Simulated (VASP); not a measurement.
# Ba2SO (alpha-NaFeO2 type (invented)) (R-3m) in VASP: notebook, part 3 of 3

VASP 6.6.1.

## (4) Relaxation of the atoms, PBE (strain hydro of -0.005)

INCAR

```
  ALGO = Normal
  EDIFF = 1E-7
  EDIFFG = -0.002
  ENCUT = 520
  GGA = PE
  IBRION = 2
  ISIF = 2
  ISMEAR = 0
  LASPH = True
  LCHARG = False
  LREAL = False
  LWAVE = False
  NELM = 60
  NSW = 50
  PREC = Accurate
  SIGMA = 0.01
```

KPOINTS

```
k-points
0
Gamma
  6 6 6
```

POSCAR

```
Ba2SO
1.0
    2.0977831986      1.2111555255      6.9530588889
   -2.0977831986      1.2111555255      6.9530588889
    0.0000000000     -2.4223115577      6.9530588006
O S Ba
1 1 2
Direct
    1.0000000000      0.0000000000      0.0000000000
    0.5000000000      0.5000000000      0.5000000000
    0.2604839809      0.2604839809      0.2604839809
    0.7395160191      0.7395160191      0.7395160191
```

Potentials or basis: VASP PAW PBE potentials, release 64 (O, S, Ba_sv).

On the command line:

```sh
$ cat potpaw_PBE.64/O/POTCAR potpaw_PBE.64/S/POTCAR potpaw_PBE.64/Ba_sv/POTCAR > POTCAR
$ mpirun -np 1 vasp_std > vasp.out
```

OUTCAR:

```text
EDIFF = 1E-7
   EDIFFG = -0.002
   ENCUT = 520
   GGA = PE
   IBRION = 2
   ISIF = 2
   ISMEAR = 0
   LASPH = True
   LREAL = False
   NELM = 60
   NSW = 50
   PREC = Accurate

 ion  position               nearest neighbor table
   1  0.000  0.000  0.000-   4 2.86   3 2.86   4 2.86   4 2.86   3 2.86   3 2.86
   2  0.500  0.500  0.500-   3 3.11   4 3.11   3 3.11   3 3.11   4 3.11   4 3.11
   3  0.260  0.260  0.260-   1 2.86   1 2.86   1 2.86   2 3.11   2 3.11   2 3.11   4 3.89   4 3.89
                             4 3.89   4 4.60   4 4.60   4 4.60
   4  0.740  0.740  0.740-   1 2.86   1 2.86   1 2.86   2 3.11   2 3.11   2 3.11   3 3.89   3 3.89
                             3 3.89   3 4.60   3 4.60   3 4.60

  LATTYP: Found a trigonal (rhomboedric) cell.
 ALAT       =     7.3629219721
 COS(alpha) =     0.8376505562

  Lattice vectors:

 A1 = (   2.0977831986,   1.2111555255,   6.9530588889)
 A2 = (  -2.0977831986,   1.2111555255,   6.9530588889)
 A3 = (   0.0000000000,  -2.4223115577,   6.9530588006)

Analysis of symmetry for initial positions (statically):
=====================================================================
 Subroutine PRICEL returns:
 Original cell was already a primitive cell.

 Routine SETGRP: Setting up the symmetry group for a
 trigonal (rhombohedral) supercell.

 Subroutine GETGRP returns: Found 12 space group operations
 (whereof 12 operations were pure point group operations)
 out of a pool of 12 trial point group operations.

The static configuration has the point symmetry D_3d.

Analysis of symmetry for dynamics (positions and initial velocities):
=====================================================================
 Subroutine PRICEL returns:
 Original cell was already a primitive cell.

 Routine SETGRP: Setting up the symmetry group for a
 trigonal (rhombohedral) supercell.

 Subroutine GETGRP returns: Found 12 space group operations
 (whereof 12 operations were pure point group operations)
 out of a pool of 12 trial point group operations.

The dynamic configuration has the point symmetry D_3d.

 Subroutine INISYM returns: Found 12 space group operations
 (whereof 12 operations are pure point group operations),
 and found     1 'primitive' translations

----------------------------------------------------------------------------------------

                                     Primitive cell

  volume of cell :     105.9956

  direct lattice vectors                    reciprocal lattice vectors
     2.097783199  1.211155525  6.953058889     0.238346842  0.137609612  0.047940534
    -2.097783199  1.211155525  6.953058889    -0.238346842  0.137609612  0.047940534
     0.000000000 -2.422311558  6.953058801     0.000000000 -0.275219228  0.047940524

  length of vectors
     7.362921972  7.362921972  7.362921972     0.279363414  0.279363414  0.279363414

  position of ions in fractional coordinates (direct lattice)
     0.000000000  0.000000000  0.000000000
     0.500000000  0.500000000  0.500000000
     0.260483981  0.260483981  0.260483981
     0.739516019  0.739516019  0.739516019

  ion indices of the primitive-cell ions
   primitive index   ion index
                 1           1
[... 31 lines left out ...]
            Coordinates               Weight
  0.000000  0.000000  0.000000      1.000000
  0.166667  0.000000  0.000000      6.000000
  0.333333 -0.000000  0.000000      6.000000
  0.500000  0.000000 -0.000000      3.000000
  0.166667  0.166667  0.000000      6.000000
  0.333333  0.166667  0.000000     12.000000
[... 16 lines left out ...]
  0.500000  0.500000  0.166667      6.000000
 -0.333333  0.500000  0.166667     12.000000
 [... further k-points ...]
   k-points           NKPTS =     32   k-points in BZ     NKDIM =     32   number of bands    NBANDS=     20
   number of dos      NEDOS =    301   number of ions     NIONS =      4
   total plane-waves  NPLWV = 175616
   dimension x,y,z NGX =    56 NGY =   56 NGZ =   56
   dimension x,y,z NGXF=   112 NGYF=  112 NGZF=  112
   ions per type =               1   1   2
   NGX,Y,Z   is equivalent  to a cutoff of  12.64, 12.64, 12.64 a.u.
   NGXF,Y,Z  is equivalent  to a cutoff of  25.29, 25.29, 25.29 a.u.
 SYSTEM =  unknown system
   PREC   = accura    normal or accurate (medium, high low for compatibility)
   ISTART =      0    job   : 0-new  1-cont  2-samecut
   ICHARG =      2    charge: 1-file 2-atom 10-const
   ISPIN  =      1    spin polarized calculation?
   LNONCOLLINEAR =      F non collinear calculations
   LSORBIT =      F    spin-orbit coupling
   LASPH  =      T    aspherical Exc in radial PAW
   ENCUT  =  520.0 eV  38.22 Ry    6.18 a.u.  13.69 13.69 13.69*2*pi/ulx,y,z
   NELM   =     60;   NELMIN=  2; NELMDL= -5     # of ELM steps
   EDIFF  = 0.1E-06   stopping-criterion for ELM
   LREAL  =      F    real-space projection
   EDIFFG = -.2E-02   stopping-criterion for IOM
   NSW    =     50    number of steps for IOM
   IBRION =      2    ionic relax: 0-MD 1-quasi-New 2-CG
   NFREE  =      1    steps in history (QN), initial steepest desc. (CG)
   ISIF   =      2    stress and relaxation
   ISYM   =      2    0-nonsym 1-usesym 2-fastsym
   POTIM  = 0.5000    time-step for ionic-motion
   TEBEG  =    0.0;   TEEND  =   0.0 temperature during run
   PSTRESS=    0.0 pullay stress
   NELECT =      32.0000    total number of electrons
   NUPDOWN=      -1.0000    fix difference up-down
   EMIN   =  10.00;   EMAX   =-10.00  energy-range for DOS
   EFERMI =   0.00;   METHOD = LEGACY
   ISMEAR =     0;   SIGMA  =   0.01  broadening in eV -4-tet -1-fermi 0-gaus
   EFERMI_NEDOS =   21; number of points for ismear=-14 and -15
   IALGO  =     38    algorithm
   IMIX   =      4    mixing-type and parameters
     AMIX     =   0.40;   BMIX     =  1.00
     AMIX_MAG =   1.60;   BMIX_MAG =  1.00
  volume/ion in A,a.u.               =      26.50       178.82
  Fermi-wavevector in a.u.,A,eV,Ry     =   1.098236  2.075365 16.410283  1.206122
  Thomas-Fermi vector in A             =   2.234610
   LORBIT       =      0    0 simple, 1 ext, 2 COOP (PROOUT), +10 PAW based schemes
   GGA     = PE    functional components
   LHFCALC =     F    Hartree Fock is set to
   AEXX    =    0.0000 exact exchange contribution
   IVDW    =     0    specifies the selected vdW correction
   LEPSILON=     F    determine dielectric tensor
   LRPA    =     F    only Hartree local field effects (RPA)
 conjugate gradient relaxation of ions
 non-spin polarized calculation
 Gauss-broadening in eV      SIGMA  =   0.01
  energy-cutoff  :      520.00
  volume of cell :      106.00
 maximum number of plane-waves:      2868
   NGX = 27   NGY = 27   NGZ = 27

--------------------------------------- Ionic step        1  -------------------------------------------

 number of electron      31.9999998 magnetization

 Free energy of the ion-electron system (eV)
  ---------------------------------------------------
  ext. energy  EPLUGINS =         0.00000000
  ---------------------------------------------------
  free energy    TOTEN  =       -21.67461895 eV

  energy without entropy =      -21.67461895  energy(sigma->0) =      -21.67461895

------------------------ aborting loop because EDIFF is reached ----------------------------------------

  FORCE on cell =-STRESS in cart. coord.  units (eV):
  Direction    XX          YY          ZZ          XY          YZ          ZX
  --------------------------------------------------------------------------------------
  -------------------------------------------------------------------------------------
  Total        1.1965415      1.1965415      1.2194703      0.0000000     -0.0000000      0.0000000
  in kB       18.0863372     18.0863372     18.4329176      0.0000000     -0.0000000      0.0000000
  external PRESSURE =      18.2018640 kB  Pullay stress =       0.0000000 kB
[... 63 lines left out ...]
--------------------------------------- Ionic step        3  -------------------------------------------

 number of electron      31.9999998 magnetization

 Free energy of the ion-electron system (eV)
  ---------------------------------------------------
  ext. energy  EPLUGINS =         0.00000000
  ---------------------------------------------------
  free energy    TOTEN  =       -21.67462347 eV

  energy without entropy =      -21.67462347  energy(sigma->0) =      -21.67462347

 E-fermi :   1.9061     XC(G=0):  -9.1097

 val. band max:        1.7793404279   @ k =   0.0000   0.0000   0.0000
 cond. band min:       3.7589687644   @ k =   0.5000   0.5000   0.0000
 fundamental gap:      1.9796283365
 Fermi energy:         1.9061189772

 k-point     1 :       0.0000    0.0000    0.0000
  band No.  band energies     occupation
      1     -24.3187      2.00000
      2     -24.1716      2.00000
      3     -13.4115      2.00000
      4     -10.3084      2.00000
      5      -9.2500      2.00000
      6      -9.2500      2.00000
[... 541 lines left out ...]
     19       7.1796      0.00000
     20       7.9369      0.00000

 [... further k-points ...]
[... 5 lines left out ...]
  --------------------------------------------------------------------------------------
  -------------------------------------------------------------------------------------
  Total        1.1929088      1.1929088      1.2126757      0.0000000     -0.0000000      0.0000000
  in kB       18.0314260     18.0314260     18.3302136      0.0000000     -0.0000000      0.0000000
  external PRESSURE =      18.1310218 kB  Pullay stress =       0.0000000 kB
[... 19 lines left out ...]
  FREE ENERGIE OF THE ION-ELECTRON SYSTEM (eV)
  ---------------------------------------------------
  free  energy   TOTEN  =       -21.6746234698 eV

  energy  without entropy=      -21.6746234698  energy(sigma->0) =      -21.67462347

 reached required accuracy - stopping structural energy minimisation
```

OSZICAR:

```text
N       E                     dE             d eps       ncg     rms          rms(c)
DAV:   1     0.214651972190E+03    0.21465E+03   -0.14387E+04  1280   0.142E+03
DAV:   2    -0.117390586912E+02   -0.22639E+03   -0.21691E+03  1980   0.263E+02
DAV:   3    -0.245694471360E+02   -0.12830E+02   -0.12734E+02  1584   0.679E+01
[... 17 lines left out ...]
DAV:   3    -0.216746224590E+02    0.47294E-07   -0.52076E-07  1668   0.446E-03
   2 F= -.21674622E+02 E0= -.21674622E+02  d E =-.351147E-05
       N       E                     dE             d eps       ncg     rms          rms(c)
DAV:   1    -0.216746227951E+02   -0.28886E-06   -0.27821E-04  1388   0.877E-02    0.492E-03
DAV:   2    -0.216746235043E+02   -0.70915E-06   -0.83469E-06  1544   0.176E-02    0.225E-03
DAV:   3    -0.216746234698E+02    0.34492E-07   -0.41505E-07  1608   0.405E-03
   3 F= -.21674623E+02 E0= -.21674623E+02  d E =-.452228E-05
```

CONTCAR:

```text
Ba2SO
   1.00000000000000
     2.0977831986000002    1.2111555254999999    6.9530588889000002
    -2.0977831986000002    1.2111555254999999    6.9530588889000002
     0.0000000000000000   -2.4223115577000001    6.9530588006000000
  O               S               Ba
     1     1     2
Direct
     0.0000000000000000    0.0000000000000000    0.0000000000000000
     0.5000000000000000    0.5000000000000000    0.5000000000000000
     0.2605143774859151    0.2605143774859151    0.2605143774859151
     0.7394856225140849    0.7394856225140849    0.7394856225140849

  0.00000000E+00  0.00000000E+00  0.00000000E+00
  0.00000000E+00  0.00000000E+00  0.00000000E+00
  0.00000000E+00  0.00000000E+00  0.00000000E+00
  0.00000000E+00  0.00000000E+00  0.00000000E+00
```

Run time: 5.2 min. Hardware: 1 thread of Intel Xeon Platinum 8259CL at 2.50GHz (Skylake/Cascade Lake), shared host; peak memory 0.48 GiB.

Results:

```
Free energy               : -21.6746 eV
Energy gained by relaxing : 0.0 meV/atom
Ionic steps               : 3
Pressure after relaxing   : 1.8 GPa
Band gap on the k mesh    : 1.98 eV (least direct gap 2.08 eV)
```

Final structure:
```xyz
4
Lattice="2.0978 1.2112 6.9531 -2.0978 1.2112 6.9531 0.0000 -2.4223 6.9531" Properties=species:S:1:pos:R:3 pbc="T T T"
O     0.0000    0.0000    0.0000
S     0.0000    0.0000   10.4296
Ba    0.0000    0.0000    5.4341
Ba    0.0000    0.0000   15.4251
```

Levels at points of the mesh, in eV from the valence-band top:
```tsv
k point	band 12	band 13	band 14	band 15	band 16	band 17	band 18	band 19	band 20
(0.00, 0.00, 0.00)	-1.27	-1.27	-0.22	0.00	0.00	3.39	4.13	4.13	4.16
(0.50, 0.00, 0.00)	-1.05	-1.00	-0.85	-0.62	-0.51	3.23	3.46	5.30	6.20
(0.50, 0.50, 0.00)	-1.33	-1.23	-0.31	-0.22	-0.10	1.98	5.12	5.73	6.47
(0.50, 0.50, 0.50)	-1.19	-1.04	-1.04	-0.37	-0.37	3.42	4.88	4.88	5.12
```

Caveat: the cell differs from its parent crystal (strain hydro of -0.005); spin-orbit coupling is left out, which moves the levels of the heavy elements.

## (5) Overview

| task | cell | gap on the mesh (eV) | pressure (GPa) | largest force (eV/Å) |
| --- | --- | --- | --- | --- |
| single point | a = 7.363 Å, angles 33.1°, 4 atoms, atomic positions A | 1.98 | 1.8 | 0.03 |
| single point | a = 7.367 Å, angles 33.3°, 4 atoms, atomic positions A | 2.00 | 1.2 | 0.03 |
| relaxation of the atoms | atoms relaxed from a = 7.363 Å, angles 33.1°, 4 atoms, atomic positions B | 1.98 | 1.8 | - |

Alike in all rows: level PBE; potentials or basis VASP PAW PBE potentials, release 64 (O, S, Ba_sv); no spin polarisation; k mesh 6 × 6 × 6; cutoff (eV) 520; smearing gaussian 0.01 eV.

Caveats: spin-orbit coupling is left out, which moves the levels of the heavy elements.

Total energies depend on the potentials used, so only differences within one code and one set of settings carry meaning.
